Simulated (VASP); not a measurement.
Runs of VASP 6.6.1 on AlPCl2. The cell holds a slab with vacuum, 4 atoms: a = 3.930 Å, b = 3.930 Å, c = 33.960 Å, α = 90.00°, β = 90.00°, γ = 120.00°. The cell was built by a generator and needn't be a form met in nature.

| task | spin | cell | gap on the mesh (eV) | largest force (eV/Å) |
| --- | --- | --- | --- | --- |
| single point | off | strain along x +0.050, atoms relaxed | 1.80 | 0.10 |
| single point | off | P3m1, 113.55 Å³/atom | 1.90 | 0.10 |
| single point | off | biaxial strain -0.040, atoms relaxed | 1.64 | 0.10 |
| relaxation of the atoms | off | atoms relaxed from: biaxial strain -0.040, atoms relaxed | 1.65 | 0.01 |
| single point | non-collinear, zero start, SOC | level: DFT PBE+D3(BJ), spin-orbit coupling, plane waves, PAW | - | 0.10 |
| relaxation of the atoms | off | atoms relaxed from: biaxial strain +0.020, atoms relaxed | 1.90 | 0.01 |
| single point | off | P3m1, 113.57 Å³/atom | 1.90 | (a) |

Alike in all rows: level PBE+D3(BJ); potentials or basis VASP PAW PBE potentials, release 64 (Al, P, Cl); k mesh 9 × 9 × 1; cutoff (eV) 520; smearing gaussian 0.02 eV.

**Question.** Estimate the missing entries.

**Answer.** (a) 0.11.

A k mesh can miss the band edges.

Wall times with 4 atoms in the input: PBE+D3(BJ) single point (4 runs), 1.7 to 3.4 min each; PBE+D3(BJ) relaxation (2 runs), 3.4 to 4.4 min each; PBE+D3(BJ) single point with spin-orbit coupling, 16 min. They ran on one MPI rank of AMD EPYC 9R45 (Zen 5) or Intel Xeon 6975P-C (Granite Rapids). Each time covers all that its run computed. The hosts were shared with other jobs, which can slow a run.
